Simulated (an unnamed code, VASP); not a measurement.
## Ti3C2: VASP beside the unnamed code

Wanted: the spread between two codes on one cell, functional and k mesh. Of the first pair: The structure shown is the start of the unnamed-code relaxation below; VASP solves that cell, so the two are compared at the walk's first step.

Main program and level: unnamed code; plane waves, with VASP 6.6.1 beside it; PBE.

### 1. Starting point

The cell holds 5 atoms: 3 Ti and 2 C. Cell: a = 3.050 Å, b = 3.050 Å, c = 19.800 Å, α = 90.0°, β = 90.0°, γ = 120.0°. It derives from Ti3C2. Kind MXene sheet; termination bare; lattice typed, then relaxed in the plane. Vacuum lies along c.

### 2. The unnamed code: relaxation, PBE

The unnamed code runs on its default PAW (the set named soft_2) files.

The two programs are compared at the cell with which this relaxation starts, whose forces are those of its first step.

The input, input.yaml:

```yaml
crystal:
  lattice:
    - [3.05, 0.0, 0.0]
    - [-1.525, 2.6413774815, 0.0]
    - [0.0, 0.0, 19.8]
  atoms:
    - { symbol: Ti, position: [0.333333333, 0.666666667, 0.621212121] }
    - { symbol: C, position: [0.0, 0.0, 0.560606061] }
    - { symbol: Ti, position: [0.666666667, 0.333333333, 0.5] }
    - { symbol: C, position: [0.333333333, 0.666666667, 0.439393939] }
    - { symbol: Ti, position: [0.0, 0.0, 0.378787879] }
kpoints:
  mp_grid: { grid: [12, 12, 1] }
scf:
  occupations: { method: fermi_dirac, width: 0.05 }
  n_extra_bands: 8
hamiltonian:
  xc: pbe
  pseudopotentials: { kind: paw }
output:
  forces: true
  write_potential: true
  volumetric_format: []
relax:
  f_tol: 0.03
  max_steps: 45
  cell: { fix: [c, alpha, beta] }
```

Run with:

```sh
$ dft run input.yaml --threads 4 --pin off --max-ram 6144MiB --backend cpu --events-out ev --progress --plain --runs-dir out
```

Numbers of over 12 decimals in the logs are rounded to 6 here.

Log:

```text
scf.n_extra_bands = 8 over 22 filled bands (N_el = 44.0): the run solves 30 bands
Engine: dft, aarch64-unknown-linux-gnu
Pseudopotentials: kind: paw
Pseudopotential: Ti, paw, valence charge 12, recommended cutoff 420 eV (normal), Ti.paw
Pseudopotential: C, paw, valence charge 4, recommended cutoff 420 eV (normal), C.paw
Functional definition: PBE
  parameter kappa = 0.804
  parameter beta = 0.066725
  exchange = pbe_x(kappa = kappa, mu = beta*pi^2/3)
  correlation = pbe_c(beta = beta)
Crystal: 5 atoms, lattice volume = 159.513 Å³
Basis set: ecut = 420 eV, 3115 PW (Γ), exchange–correlation on 48×48×270 points (8 copies of the dense FFT grid, shifted against one another)
Bands: 30, of which v1, the nominal top of the filled ones, is band 22 counted from 1 (21 counted from 0)
Symmetry: 12 space group operations
Space group: P-3m1 (ITA 164), of the structure as read, at distance tolerance 5.4e-5 Å
k-points: 19 of 144
Non-local potential: Ti, projectors of the file, l = 0: 3, l = 1: 2, l = 2: 3, l = 3: 1
Non-local potential: C, projectors of the file, l = 0: 2, l = 1: 2, l = 2: 1
PAW form: soft (Blöchl's): semilocal exchange-correlation on the pseudo side does not see the compensation charge
PAW one-centre angular grid: Ti, 590 points (default); XC on 64 Gauss nodes
PAW one-centre angular grid: C, 110 points (default); XC on 64 Gauss nodes
Initial density: superposition of atomic densities (neutral atoms: chi_scale 0, normalization atom), corrected by the library's trained network
Initial wavefunctions: pseudopotential atomic-orbital guess
Functional: x = pbe(κ = 0.804, μ = 0.219515), c = pbe(β = 0.066725)
SCF iter   1: F=—  HF=-8002.489907 eV  |F-HF|=—  |Δ(HF+E_count)|=         —  Δρ=3.74e-3  dr2=8.33e-2  ethr=1.77e-3  ⟨swp⟩=6.7  Hψ=2671  notcnv=0
preconditioner: auto → LDOS  [metal: Δε(μ)=0.011 eV  Ē_g=5.909 eV  σ=0.050 eV  W_gap=0.06  n_scr=12 (ndim 8)  ℏωp=13.1 eV  f_vac=0.548  D(μ)=6.41/eV (n_scr^D=58)  β→1.0]
SCF iter   2: F=—  HF=-8002.487842 eV  |F-HF|=—  |Δ(HF+E_count)|=   2.07e-3  Δρ=1.59e-3  dr2=9.45e-3  ethr=1.89e-4  ⟨swp⟩=2.2  Hψ=915  notcnv=0  defer=16
SCF iter   3: F=—  HF=-8002.487800 eV  |F-HF|=—  |Δ(HF+E_count)|=   4.24e-5  Δρ=1.02e-3  dr2=2.55e-3  ethr=2.15e-5  ⟨swp⟩=2.1  Hψ=738  notcnv=0  defer=16
SCF iter   4: F=—  HF=-8002.487856 eV  |F-HF|=—  |Δ(HF+E_count)|=   5.58e-5  Δρ=4.79e-4  dr2=4.54e-4  ethr=5.80e-6  ⟨swp⟩=2.7  Hψ=766  notcnv=0  defer=16
SCF iter   5: F=—  HF=-8002.487863 eV  |F-HF|=—  |Δ(HF+E_count)|=   7.58e-6  Δρ=1.24e-4  dr2=4.46e-5  ethr=1.03e-6  ⟨swp⟩=2.8  Hψ=782  notcnv=0  defer=16
SCF iter   6: F=—  HF=-8002.487923 eV  |F-HF|=—  |Δ(HF+E_count)|=   6.02e-5  Δρ=3.93e-5  dr2=6.49e-6  ethr=1.01e-7  ⟨swp⟩=2.0  Hψ=763  notcnv=0  defer=16
SCF iter   7: F=—  HF=-8002.487926 eV  |F-HF|=—  |Δ(HF+E_count)|=   2.29e-6  Δρ=1.20e-5  dr2=4.79e-7  ethr=1.47e-8  ⟨swp⟩=2.2  Hψ=740  notcnv=0  defer=16
SCF iter   8: F=-8002.487926 eV  HF=-8002.487926 eV  |F-HF|=1.75e-8  |Δ(HF+E_count)|=   4.30e-7  Δρ=5.96e-6  dr2=7.61e-8  ethr=2.27e-10  ⟨swp⟩=11.0  Hψ=4054  notcnv=0
SCF 1 converged in 8 iterations: F = -8002.487926 eV  dr2 = 7.61e-8
  greatest PAW one-centre occupation: 0.999 electrons in one spin orbital (limit 2), on the Ti atom at site 2 (counted from 0), in its partial waves of l = 0
relax step   1: F+E_penalty+E_count = -8002.48792620 eV  Δ(F+E_penalty+E_count) = +0.000e0 eV  max|allowed force component| = 2.245e0 eV/Å  Δτ_max = 0.0000 Å  P = +0.012 GPa  Ω = 159.513 Å³  fix = [c, alpha, beta]  reactions: c -1.015 GPa  (8 SCF iters, dr2 threshold 1.00e-7 eV, accepted)
[...]
relax step   6: F+E_penalty+E_count = -8002.86012323 eV  Δ(F+E_penalty+E_count) = -1.602e-4 eV  max|allowed force component| = 5.949e-4 eV/Å  Δτ_max = 0.0040 Å  P = -0.004 GPa  Ω = 164.608 Å³  energy of the carried Pulay correction = -2.185e-3 eV  fix = [c, alpha, beta]  reactions: c -0.010 GPa  (6 SCF iters, dr2 threshold 1.20e-7 eV, accepted)
[...]
relax step   7: F+E_penalty+E_count = -8002.86270523 eV  Δ(F+E_penalty+E_count) = -2.582e-3 eV  max|allowed force component| = 4.368e-4 eV/Å  Δτ_max = 0.0000 Å  P = +0.016 GPa  Ω = 164.608 Å³  fix = [c, alpha, beta]  reactions: c -0.002 GPa  stress off target by 2.43e-2 GPa on what of the cell is left free  SCF on the basis re-selected at this cell (its energy is not comparable with the rows above)  (8 SCF iters)
basis re-selected at this cell: Δ(F+E_penalty+E_count) = -2.582e-3 eV, ΔP = +0.019 GPa vs the last step (what re-selecting the basis moved, of the pressure what is left beyond the Pulay correction that the steps carried, after the strain that the cell walked since its last selection, with what the two solves' SCF thresholds leave and, on support functions, any second-order correction that the steps lacked; it is no m [...]
WARN: The output density's exchange-correlation potential varies sharply where the density is thin. Do not read a vacuum level from v_tot or v_xc, or from such a field of the output density. On a cell that repeats whose density bears no net charge and no dipole along the vacuum's axis use v_es (v_loc + v_h of the components); under efield.dipole_correction with no amplitude use v_es + v_field, which holds any externa [...]
SCF converged after 8 iterations
Free energy (F): -8002.862705 eV
Harris-Foulkes:  -8002.862705 eV  (|F-HF|=3.36e-10)
Internal energy: -8002.816623 eV  (E = F + TS)
E sigma→0 (E₀):  -8002.839664 eV
Entropy (-TS):   -0.046082 eV (-9.216 meV/atom)
Fermi energy:    2.445594 eV
--- Per-component energies (eV) ---
  E_band       = -911.549564
  E_kinetic    = 997.861112
  E_local      = -34315.949363  (includes V_loc(G=0)·N_el)
  E_nonlocal   = 74.577651
  E_hartree    = 16671.695054
  E_xc         = -390.705626
  E_vxc        = -487.955596  (∫ρ·V_xc dr)
  E_paw        = -3339.477110  (= ΣΔE_a)
  E_vpaw       = -523.473447  (= ΣTr[D̂ρ^β])
  E_aug_tail   = 0.000367  (compensation charges beyond the density's cutoff)
  E_ewald      = 12299.181293
  E_smearing   = -0.046082  (= −TS)
  E_closure    = 0.000000  (closes the sum)
  Σ components = -8002.862705   (vs F -8002.862705, Δ=0.00e0)
--- Forces (eV/Å), atoms counted from 1 ---
  atom   1  Ti     0.00000000     0.00000000    -0.00014447
  atom   2  C     -0.00000000    -0.00000000    -0.00043685
  atom   3  Ti     0.00000000     0.00000000     0.00000000
  atom   4  C      0.00000000     0.00000000     0.00043685
  atom   5  Ti    -0.00000000    -0.00000000     0.00014447
  max |Σ_I F_I| component: 3.70e-17 eV/Å
--- Stress (GPa, compression-positive) ---
        0.024285       0.000000       0.000000
        0.000000       0.024285       0.000000
        0.000000       0.000000      -0.001769
  P = ⅓ Tr σ = 0.0156 GPa (0.156 kbar)
--- Band table (eV; the first three rows and the last of 19) ---
  k-point 0: bands = [... 18 lower, 0.4549, 0.4549, 1.8566, 2.0246, 2.8831, 2.8831, 3.0980, 3.9912, ... 4 higher]
  k-point 1: bands = [... 18 lower, 0.1563, 0.4422, 1.9196, 2.0643, 2.7680, 2.9688, 3.1207, 3.7544, ... 4 higher]
  k-point 2: bands = [... 18 lower, -0.1692, 0.4008, 1.9463, 2.1119, 2.4507, 3.2168, 3.2671, 3.5479, ... 4 higher]
  k-point 18: bands = [... 18 lower, -0.3124, -0.3124, 2.2683, 2.3881, 2.9457, 2.9457, 4.0979, 4.0979, ... 4 higher]
--- Relaxed structure (6 steps of the walk, 6 accepted, 1 SCFs on fresh bases) ---
  F+E_penalty+E_count = -8002.86270523 eV   max|allowed force component| = 4.368e-4 eV/Å   (the final SCF, on the basis selected at the relaxed cell)
  cell:  # Å, volume = 164.6077 Å³
    - [3.098327, 0, 0]
    - [-1.549163, 2.683229, 0]
    - [0, 0, 19.8]
  atoms:
    - { symbol: Ti, position: [0.333333, 0.666667, 0.616947] }
    - { symbol: C, position: [-3.833033787028071e-17, -1.702341970954418e-17, 0.566473] }
    - { symbol: Ti, position: [0.666667, 0.333333, 0.500000] }
    - { symbol: C, position: [0.333333, 0.666667, 0.433527] }
    - { symbol: Ti, position: [-3.948477969956666e-17, -1.702341970953342e-17, 0.383053] }
```

Wall time 9.5 s (4 threads of Arm Neoverse V2, shared host); peak memory 0.54 GiB.

The column dr2 measures how far the density is from self-consistency, as an energy; F and HF (Harris–Foulkes) agree once it is small.

### 3. VASP: single point, PBE, start cell, pair 1

The same cell, functional, mesh and smearing now go to VASP, with its own data sets.

Lines of VASP's logs that name or quote its potential files are left out.

The input, INCAR:

```
SYSTEM = Ti3C2
PREC = Accurate
ENCUT = 520
EDIFF = 1E-06
NELM = 120
ISMEAR = -1
SIGMA = 0.05
LREAL = .FALSE.
ALGO = Normal
GGA = PE
NBANDS = 28
LASPH = .TRUE.
LORBIT = 11
LWAVE = .FALSE.
LCHARG = .FALSE.
ISIF = 2
GGA_COMPAT = .FALSE.
KPAR = 2
```

The input, POSCAR:

```
Ti3C2
1.0
    3.0500000000      0.0000000000      0.0000000000
   -1.5250000000      2.6413770000      0.0000000000
    0.0000000000      0.0000000000     19.8000000000
Ti C
3 2
Direct
    0.3333333333      0.6666666667      0.6212121212
    0.6666666667      0.3333333333      0.5000000000
    0.0000000000      0.0000000000      0.3787878788
    0.0000000000      0.0000000000      0.5606060606
    0.3333333333      0.6666666667      0.4393939394
```

The input, KPOINTS:

```
Automatic mesh
0
Gamma
12 12 1
0 0 0
```

The projector-augmented-wave data sets are Ti_sv and C (PBE family, release 64).

Run with:

```sh
$ mpirun -np 2 vasp_std
```

Log:

```text
[banner, memory and clock lines left out]
running    2 mpi-ranks, on    1 nodes
 distrk:  each k-point on    1 cores,    2 groups
 distr:  one band on    1 cores,    1 groups

 POSCAR found type information on POSCAR TiC
 POSCAR found :  2 types and       5 ions
 LDA part: xc-table for (Slater+PW92), standard interpolation
 POSCAR, INCAR and KPOINTS ok, starting setup
 FFT: planning ... GRIDC
 FFT: planning ... GRID_SOFT
 FFT: planning ... GRID
 WAVECAR not read
 entering main loop
       N       E                     dE             d eps       ncg     rms          rms(c)
DAV:   1     0.539157652385E+03    0.53916E+03   -0.23714E+04  1176   0.158E+03
DAV:   2     0.242214716230E+02   -0.51494E+03   -0.50346E+03  1180   0.487E+02
DAV:   3    -0.506728756203E+02   -0.74894E+02   -0.73989E+02  1816   0.163E+02
DAV:   4    -0.594767413021E+02   -0.88039E+01   -0.87268E+01  1696   0.472E+01
DAV:   5    -0.602374462071E+02   -0.76070E+00   -0.75969E+00  1552   0.128E+01    0.287E+01
DAV:   6    -0.479456081317E+02    0.12292E+02   -0.20954E+02  1636   0.871E+01    0.173E+01
DAV:   7    -0.464925903875E+02    0.14530E+01   -0.11486E+02  1588   0.617E+01    0.153E+01
DAV:   8    -0.439746607617E+02    0.25179E+01   -0.52579E+01  1592   0.375E+01    0.686E+00
DAV:   9    -0.435710859688E+02    0.40357E+00   -0.40964E+00  1640   0.140E+01    0.267E+00
DAV:  10    -0.435419138505E+02    0.29172E-01   -0.56669E-01  1632   0.497E+00    0.151E+00
DAV:  11    -0.435510928849E+02   -0.91790E-02   -0.43840E-01  1516   0.428E+00    0.857E-01
DAV:  12    -0.435370960309E+02    0.13997E-01   -0.14339E-01  1520   0.308E+00    0.262E-01
DAV:  13    -0.435366831815E+02    0.41285E-03   -0.48286E-03  1496   0.510E-01    0.203E-01
DAV:  14    -0.435363670529E+02    0.31613E-03   -0.41604E-03  1520   0.415E-01    0.509E-02
[...]
DAV:  18    -0.435364394834E+02    0.37970E-05   -0.22850E-05  1448   0.311E-02    0.876E-03
DAV:  19    -0.435364536600E+02   -0.14177E-04   -0.32937E-06   924   0.111E-02    0.392E-03
DAV:  20    -0.435364738994E+02   -0.20239E-04   -0.35112E-06  1120   0.109E-02    0.174E-03
DAV:  21    -0.435365005460E+02   -0.26647E-04   -0.24470E-06   864   0.728E-03    0.285E-03
DAV:  22    -0.435365036140E+02   -0.30680E-05   -0.38853E-07   752   0.715E-03    0.129E-03
DAV:  23    -0.435365055187E+02   -0.19046E-05   -0.11214E-07   724   0.266E-03    0.149E-03
DAV:  24    -0.435365077824E+02   -0.22637E-05   -0.53567E-07   776   0.556E-03    0.916E-04
DAV:  25    -0.435365080001E+02   -0.21775E-06   -0.13018E-07   724   0.255E-03
   1 F= -.43536508E+02 E0= -.43511129E+02  d E =-.507572E-01
```

[end of part 1 of 2]

[Lines on the potential files, build, host, timing and source positions are cut from VASP's logs without a mark.]

[Logs are printed without paths, hosts, clocks, repeated set-up lines and the standing remarks that a program may print on its own settings, such as how far it seeks lower states.]

[Hosts, paths, dates, database ids (printed as entryN), source tags and the programs' standing remarks are cut or masked in the printed files.]

[VASP runs that did not converge can be left out without a line of their own.]
